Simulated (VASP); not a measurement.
# Si (a cell with a defect) in VASP: single point with PBE+D3(BJ)

Aim: the single point of Si (a cell with a defect) with PBE+D3(BJ).

Everything below comes from runs of VASP 6.6.1. Logs are shortened: lines on timing, memory, paths and dates and some standing lists are left out, and cuts for length are marked.

## 1. The cell of the first run

The cell holds a defect, 63 atoms: a = 10.860 Å, b = 10.860 Å, c = 10.860 Å, α = 90.00°, β = 90.00°, γ = 90.00°.

## 2. Single point, PBE+D3(BJ)

Input file INCAR:

```
  PREC = Accurate
  ENCUT = 400
  EDIFF = 1E-6
  ISMEAR = 0
  SIGMA = 0.02
  LREAL = Auto
  LASPH = True
  NELM = 120
  ALGO = Normal
  ISIF = 2
  LWAVE = False
  LCHARG = False
  GGA = PE
  IVDW = 12
  NELECT = 254.0
  NBANDS = 163
  GGA_COMPAT = False
```

Input file KPOINTS:

```
Automatic mesh
0
Gamma
  1 1 1
```

Input file POSCAR:

```
Si
1.0
   10.8600000000      0.0000000000      0.0000000000
    0.0000000000     10.8600000000      0.0000000000
    0.0000000000      0.0000000000     10.8600000000
Si
63
Direct
    0.4895887661      0.0536962247     -0.0449037753
    0.6205872928      0.1341996317      0.1105408840
    0.7588964088      0.2562941989      0.0017697053
    0.8811581031      0.3776891344      0.1318066298
    0.7374060773      0.0027541436      0.2427026703
    0.8691605893      0.1232657459      0.3685900552
   -0.0013025783     -0.0011788214     -0.0005025783
    0.1267783610      0.1231998158      0.1207201657
    0.2610848066      0.2352271639     -0.0068686004
    0.3753089319      0.3730438306      0.1235391344
    0.5004151934      0.4999066298     -0.0007002762
    0.6230976980      0.6270378453      0.1231700737
    0.7434562615      0.7569404236     -0.0008906998
    0.8717134438      0.8768364641      0.1264662063
    0.2496193370     -0.0015540516      0.2493559853
    0.3756573665      0.1246641805      0.3731471455
    0.5013979742      0.2514132597      0.2498451197
    0.6234319521      0.3763079190      0.3767281768
    0.7476686004      0.5027115101      0.2512187845
    0.8745650092      0.6253565378      0.3751054328
    0.4988738490      0.0019600368      0.5015054328
    0.6302296501      0.1244576427      0.6218924494
    0.7519868324      0.2531935543      0.4976476059
    0.8754438306      0.3775069061      0.6270441068
    0.7536360037     -0.0004855433      0.7477851750
    0.8763638122      0.1255573665      0.8742005525
    0.0006499079      0.4996334254     -0.0001216390
    0.1242691529      0.6270476980      0.1210133517
    0.2507039595      0.7523030387     -0.0009233886
    0.3785712707      0.8834961326      0.1168788214
    0.0046230203      0.2468635359      0.2521081952
    0.1271109576      0.3726982505      0.3775858195
    0.2460685083      0.5008911602      0.2497286372
    0.3739469613      0.6226984346      0.3783675875
    0.4980667587      0.7494930939      0.2505243094
    0.6211546041      0.8754247698      0.3744982505
   -0.0055941989     -0.0029140884      0.4931996317
    0.1186037753      0.1217428177      0.6187017495
    0.2516831492      0.2464755985      0.5031171271
    0.3787198895      0.3569140884      0.6426953959
    0.4955715470      0.4922860037      0.5078415285
    0.6195533149      0.6280730203      0.6225804788
    0.7485771639      0.7509356354      0.4988905157
    0.8782902394      0.8703370166      0.6257547882
    0.2397920810      0.0135371087      0.7595248619
    0.5139753223      0.2233408840      0.7769616943
    0.6301271639      0.3755239411      0.8773427256
    0.7453804788      0.5045470534      0.7478132597
    0.8707985267      0.6259855433      0.8744635359
   -0.0007008287      0.7495536832      0.2497023020
    0.1249617864      0.8737272560      0.3743590239
    0.0005321363      0.4998221915      0.4993452118
    0.1282446593      0.6212268877      0.6247475138
    0.2512139963      0.7532663904      0.5041116022
    0.3705972376      0.8847149171      0.6335167587
    0.0015737569      0.2493266114      0.7495453039
    0.1292140884      0.3671900552      0.8784209024
    0.2515367403      0.4951351750      0.7536454880
    0.3753369245      0.6253842541      0.8749294659
    0.4980888582      0.7546692449      0.7521834254
    0.6173933702      0.8890035912      0.8733755064
    0.0025861878      0.7436656538      0.7515383057
    0.1230805709      0.8740088398      0.8733809392
```

Potentials or basis: VASP PAW PBE potentials, release 64 (Si).

Run with:

```console
cat potpaw_PBE.64/Si/POTCAR > POTCAR
mpirun -np 1 vasp_gam > vasp.out
```

OUTCAR:

```text
PREC = Accurate
   ENCUT = 400
   EDIFF = 1E-6
   ISMEAR = 0
   LREAL = Auto
   LASPH = True
   NELM = 120
   ISIF = 2
   GGA = PE
   IVDW = 12
   NELECT = 254.0
 IVDW          = 12

 ion  position               nearest neighbor table
   1  0.490  0.054  0.955-   2 2.37  61 2.43  46 2.68  30 2.82
   2  0.621  0.134  0.111-   3 2.33  17 2.36   1 2.37   5 2.39
   3  0.759  0.256  0.002-   2 2.33  47 2.34   4 2.34  26 2.36
   4  0.881  0.378  0.132-  27 2.34   3 2.34  31 2.35  19 2.37
   5  0.737  0.003  0.243-  36 2.36  14 2.36   6 2.37   2 2.39
   6  0.869  0.123  0.369-  37 2.36  31 2.36  23 2.36   5 2.37
   7  0.999  0.999  0.999-   8 2.34  26 2.35  63 2.35  14 2.36
   8  0.127  0.123  0.121-   7 2.34   9 2.35  15 2.36  31 2.37
   9  0.261  0.235  0.993-   8 2.35  57 2.38  10 2.41
  10  0.375  0.373  0.124-  17 2.35  11 2.36  33 2.40   9 2.41
  11  0.500  0.500  0.999-  12 2.34  59 2.35  47 2.36  10 2.36
  12  0.623  0.627  0.123-  11 2.34  13 2.35  35 2.35  19 2.36
  13  0.743  0.757  0.999-  12 2.35  14 2.36  49 2.40  61 2.41
  14  0.872  0.877  0.126-  13 2.36   7 2.36   5 2.36  50 2.37
  15  0.250  0.998  0.249-  51 2.35  16 2.36   8 2.36  30 2.36
[... 27 lines left out ...]
  43  0.749  0.751  0.499-  20 2.35  42 2.36  44 2.36  36 2.36
  44  0.878  0.870  0.626-  25 2.36  37 2.36  43 2.36  62 2.36
  45  0.240  0.014  0.760-  63 2.33  38 2.33  55 2.42
  46  0.514  0.223  0.777-  47 2.35  22 2.36  40 2.53   1 2.68
  47  0.630  0.376  0.877-   3 2.34  48 2.35  46 2.35  11 2.36
  48  0.745  0.505  0.748-  49 2.34  47 2.35  42 2.35  24 2.37
  49  0.871  0.626  0.874-  62 2.34  48 2.34  27 2.39  13 2.40
  50  0.999  0.750  0.250-  20 2.35  51 2.35  28 2.36  14 2.37
  51  0.125  0.874  0.374-  37 2.34  15 2.35  50 2.35  54 2.36
[... 10 lines left out ...]
  62  0.003  0.744  0.752-  49 2.34  63 2.34  53 2.35  44 2.36
  63  0.123  0.874  0.873-  45 2.33  62 2.34  29 2.35   7 2.35

  LATTYP: Found a simple cubic cell.
 ALAT       =    10.8600000000

  Lattice vectors:

 A1 = (  10.8600000000,   0.0000000000,   0.0000000000)
 A2 = (   0.0000000000,  10.8600000000,   0.0000000000)
 A3 = (   0.0000000000,   0.0000000000,  10.8600000000)

Analysis of symmetry for initial positions (statically):
=====================================================================
 Subroutine PRICEL returns:
 Original cell was already a primitive cell.

 Routine SETGRP: Setting up the symmetry group for a
 simple cubic supercell.

 Subroutine GETGRP returns: Found  1 space group operations
 (whereof  1 operations were pure point group operations)
 out of a pool of 48 trial point group operations.

The static configuration has the point symmetry C_1 .

Analysis of symmetry for dynamics (positions and initial velocities):
=====================================================================
 Subroutine PRICEL returns:
 Original cell was already a primitive cell.

 Routine SETGRP: Setting up the symmetry group for a
 simple cubic supercell.

 Subroutine GETGRP returns: Found  1 space group operations
 (whereof  1 operations were pure point group operations)
 out of a pool of 48 trial point group operations.

The dynamic configuration has the point symmetry C_1 .

 Subroutine INISYM returns: Found  1 space group operations
 (whereof  1 operations are pure point group operations),
 and found     1 'primitive' translations

----------------------------------------------------------------------------------------

                                     Primitive cell

  volume of cell :    1280.8241

  direct lattice vectors                    reciprocal lattice vectors
    10.860000000  0.000000000  0.000000000     0.092081031  0.000000000  0.000000000
     0.000000000 10.860000000  0.000000000     0.000000000  0.092081031  0.000000000
     0.000000000  0.000000000 10.860000000     0.000000000  0.000000000  0.092081031

  length of vectors
    10.860000000 10.860000000 10.860000000     0.092081031  0.092081031  0.092081031

  position of ions in fractional coordinates (direct lattice)
     0.489588766  0.053696225  0.955096225
     0.620587293  0.134199632  0.110540884
     0.758896409  0.256294199  0.001769705
     0.881158103  0.377689134  0.131806630
     0.737406077  0.002754144  0.242702670
     0.869160589  0.123265746  0.368590055
[... 55 lines left out ...]
     0.002586188  0.743665654  0.751538306
     0.123080571  0.874008840  0.873380939

  ion indices of the primitive-cell ions
   primitive index   ion index
                 1           1
                 2           2
                 3           3
                 4           4
                 5           5
                 6           6
[... 55 lines left out ...]
                62          62
                63          63

----------------------------------------------------------------------------------------

 KPOINTS: Automatic mesh

Automatic generation of k-mesh.
 Grid dimensions read from file:
 generate k-points for:    1    1    1

 Generating k-lattice:

  Cartesian coordinates                     Fractional coordinates (reciprocal lattice)
     0.092081031  0.000000000  0.000000000     1.000000000  0.000000000  0.000000000
     0.000000000  0.092081031  0.000000000     0.000000000  1.000000000  0.000000000
     0.000000000  0.000000000  0.092081031     0.000000000  0.000000000  1.000000000

  Length of vectors
     0.092081031  0.092081031  0.092081031

  Shift w.r.t. Gamma in fractional coordinates (k-lattice)
     0.000000000  0.000000000  0.000000000

 Subroutine IBZKPT returns following result:
 ===========================================

 Found      1 irreducible k-points:

 Following reciprocal coordinates:
            Coordinates               Weight
  0.000000  0.000000  0.000000      1.000000
   k-points           NKPTS =      1   k-points in BZ     NKDIM =      1   number of bands    NBANDS=    163
   number of dos      NEDOS =    301   number of ions     NIONS =     63
   total plane-waves  NPLWV = 373248
   dimension x,y,z NGX =    72 NGY =   72 NGZ =   72
   dimension x,y,z NGXF=   144 NGYF=  144 NGZF=  144
   ions per type =              63
   NGX,Y,Z   is equivalent  to a cutoff of  11.02, 11.02, 11.02 a.u.
   NGXF,Y,Z  is equivalent  to a cutoff of  22.04, 22.04, 22.04 a.u.
 SYSTEM =  unknown system
   PREC   = accura    normal or accurate (medium, high low for compatibility)
   ISTART =      0    job   : 0-new  1-cont  2-samecut
   ICHARG =      2    charge: 1-file 2-atom 10-const
   ISPIN  =      1    spin polarized calculation?
   LNONCOLLINEAR =      F non collinear calculations
   LSORBIT =      F    spin-orbit coupling
   LASPH  =      T    aspherical Exc in radial PAW
   ENCUT  =  400.0 eV  29.40 Ry    5.42 a.u.  17.71 17.71 17.71*2*pi/ulx,y,z
   NELM   =    120;   NELMIN=  2; NELMDL= -5     # of ELM steps
   EDIFF  = 0.1E-05   stopping-criterion for ELM
   LREAL  =      T    real-space projection
   EDIFFG = 0.1E-04   stopping-criterion for IOM
   NSW    =      0    number of steps for IOM
   IBRION =     -1    ionic relax: 0-MD 1-quasi-New 2-CG
   NFREE  =      0    steps in history (QN), initial steepest desc. (CG)
   ISIF   =      2    stress and relaxation
   ISYM   =      2    0-nonsym 1-usesym 2-fastsym
   POTIM  = 0.5000    time-step for ionic-motion
   TEBEG  =    0.0;   TEEND  =   0.0 temperature during run
   PSTRESS=    0.0 pullay stress
   NELECT =     254.0000    total number of electrons
   NUPDOWN=      -1.0000    fix difference up-down
   EMIN   =  10.00;   EMAX   =-10.00  energy-range for DOS
   EFERMI =   0.00;   METHOD = LEGACY
   ISMEAR =     0;   SIGMA  =   0.02  broadening in eV -4-tet -1-fermi 0-gaus
   EFERMI_NEDOS =   21; number of points for ismear=-14 and -15
   IALGO  =     38    algorithm
   IMIX   =      4    mixing-type and parameters
     AMIX     =   0.40;   BMIX     =  1.00
     AMIX_MAG =   1.60;   BMIX_MAG =  1.00
  volume/ion in A,a.u.               =      20.33       137.20
  Fermi-wavevector in a.u.,A,eV,Ry     =   0.954677  1.804077 12.400449  0.911407
  Thomas-Fermi vector in A             =   2.083445
   LORBIT       =      0    0 simple, 1 ext, 2 COOP (PROOUT), +10 PAW based schemes
   GGA     = PE    functional components
   LHFCALC =     F    Hartree Fock is set to
   AEXX    =    0.0000 exact exchange contribution
   IVDW    =    12    specifies the selected vdW correction
   LEPSILON=     F    determine dielectric tensor
   LRPA    =     F    only Hartree local field effects (RPA)
 non-spin polarized calculation
 Gauss-broadening in eV      SIGMA  =   0.02
  energy-cutoff  :      400.00
  volume of cell :     1280.82
 maximum number of plane-waves:     11564
 NGX is ok and might be reduce to    70
   NGX = 35   NGY = 35   NGZ = 35

 number of electron     253.9999993 magnetization

 Free energy of the ion-electron system (eV)
  ---------------------------------------------------
  ext. energy  EPLUGINS =         0.00000000
  ---------------------------------------------------
  free energy    TOTEN  =      -319.41851748 eV

  energy without entropy =     -319.41851745  energy(sigma->0) =     -319.41851747

 E-fermi :   6.2347     XC(G=0):  -9.3822

 val. band max:        6.1606183823   @ k =   0.0000   0.0000   0.0000
 cond. band min:       6.3087394373   @ k =   0.0000   0.0000   0.0000
 fundamental gap:      0.1481210550
 Fermi energy:         6.2346786514

 k-point     1 :       0.0000    0.0000    0.0000
  band No.  band energies     occupation
      1      -6.2081      2.00000
      2      -5.1837      2.00000
      3      -5.1683      2.00000
      4      -5.1465      2.00000
      5      -5.1388      2.00000
      6      -5.0882      2.00000
[... 131 lines left out ...]
    138       6.9155      0.00000
    139       6.9206      0.00000
 [bands above 139 left out]

------------------------ aborting loop because EDIFF is reached ----------------------------------------

 Edisp (eV)  -19.93162

 E6    (eV) :   -11.6708

 E8    (eV) :    -8.2608

  FORCE on cell =-STRESS in cart. coord.  units (eV):
  Direction    XX          YY          ZZ          XY          YZ          ZX
  --------------------------------------------------------------------------------------
  -------------------------------------------------------------------------------------
  Total      17.27641     6.18832     8.82291     9.25317     1.72218     1.54128
  in kB      21.61099     7.74094    11.03654    11.57475     2.15427     1.92798
  external pressure =       13.46 kB  Pullay stress =        0.00 kB

 VOLUME and BASIS-vectors are now :
 -----------------------------------------------------------------------------
  energy-cutoff  :      400.00
  volume of cell :     1280.82
      direct lattice vectors                 reciprocal lattice vectors
    10.860000000  0.000000000  0.000000000     0.092081031  0.000000000  0.000000000
     0.000000000 10.860000000  0.000000000     0.000000000  0.092081031  0.000000000
     0.000000000  0.000000000 10.860000000     0.000000000  0.000000000  0.092081031

 POSITION                                       TOTAL-FORCE (eV/Angst)
 -----------------------------------------------------------------------------------
      5.31693      0.58314     10.37235         0.085742     -0.095531      0.034512
      6.73958      1.45741      1.20047         0.044343     -0.008664      0.031195
      8.24161      2.78336      0.01922         0.011285     -0.000832      0.006513
      9.56938      4.10170      1.43142        -0.000775      0.012959     -0.001238
      8.00823      0.02991      2.63575         0.016139     -0.008339      0.027079
      9.43908      1.33867      4.00289         0.007336      0.013736      0.006918
[... 55 lines left out ...]
      0.02809      8.07621      8.16171        -0.008271     -0.007849     -0.012484
      1.33665      9.49174      9.48492        -0.020662     -0.014256     -0.000946
 -----------------------------------------------------------------------------------
    total drift:                                0.004037      0.005158      0.006653

  FREE ENERGIE OF THE ION-ELECTRON SYSTEM (eV)
  ---------------------------------------------------
  free  energy   TOTEN  =      -339.3501349722 eV

  energy  without entropy=     -339.3501349472  energy(sigma->0) =     -339.35013496
```

Run time: 5.2 min. Hardware: 1 thread of AMD EPYC 7R13, shared host; peak memory 0.64 GiB.

Results:

```
Free energy                : -339.3501 eV
Largest force              : 0.133 eV/Å
Dispersion energy per atom : -0.316 eV
```

Forces in eV/Å, atoms in the order of the input:
```
Si   0.086 -0.096  0.035
Si   0.044 -0.009  0.031
Si   0.011 -0.001  0.007
Si  -0.001  0.013 -0.001
Si   0.016 -0.008  0.027
Si   0.007  0.014  0.007
Si  -0.007 -0.002  0.003
Si  -0.003  0.008 -0.012
Si  -0.025  0.005 -0.035
Si  -0.011 -0.009 -0.017
Si  -0.003 -0.005 -0.002
Si   0.000 -0.002 -0.005
Si   0.003  0.003  0.006
Si   0.000  0.000  0.009
Si  -0.001  0.010 -0.008
Si  -0.003  0.002 -0.003
Si  -0.005 -0.006 -0.014
Si  -0.014 -0.003 -0.009
Si  -0.005  0.001  0.003
Si  -0.001  0.002 -0.001
Si  -0.002  0.004  0.002
Si   0.009 -0.005  0.001
Si  -0.007  0.009 -0.001
Si  -0.009  0.013  0.001
Si   0.011 -0.012 -0.003
Si   0.002 -0.001 -0.004
Si  -0.005  0.014 -0.003
Si   0.009 -0.003  0.001
Si  -0.004 -0.001 -0.009
Si  -0.012  0.018 -0.014
Si   0.001  0.007 -0.008
Si   0.000 -0.001  0.002
Si   0.004 -0.004  0.002
Si  -0.002  0.016 -0.001
Si   0.002  0.014 -0.018
Si  -0.005 -0.004  0.007
Si   0.006  0.000 -0.011
Si  -0.010  0.010 -0.010
Si  -0.002 -0.003 -0.002
Si  -0.001 -0.007  0.009
Si   0.000  0.005 -0.005
Si  -0.004 -0.003  0.004
Si   0.000 -0.003  0.001
Si   0.004  0.003 -0.010
Si  -0.042  0.020  0.024
Si   0.004 -0.031  0.016
Si  -0.006 -0.017  0.004
Si  -0.011 -0.007  0.011
Si  -0.011  0.005 -0.001
Si   0.004 -0.004 -0.001
Si   0.003  0.004 -0.006
Si   0.002  0.003 -0.002
Si   0.008 -0.001 -0.003
Si   0.003  0.022  0.010
Si   0.002  0.026  0.024
Si  -0.010  0.008 -0.008
Si  -0.022  0.015 -0.006
Si   0.000 -0.003  0.003
Si   0.001  0.001 -0.005
Si   0.007  0.008  0.004
Si   0.025 -0.012 -0.002
Si  -0.008 -0.008 -0.012
Si  -0.021 -0.014 -0.001
```

Levels at points of the mesh, in eV from the Fermi level:
```
           k point  band 124  band 125  band 126  band 127  band 128  band 129  band 130  band 131
(0.00, 0.00, 0.00)     -0.84     -0.76     -0.19     -0.07      0.07      0.16      0.18      0.23
```

Caveat: the k points lie up to 0.58 Å⁻¹ apart; the cell carries a net charge on a neutralising background, which shifts energy and pressure; the cell is charged against a uniform background, so pressure and absolute levels hang on convention.
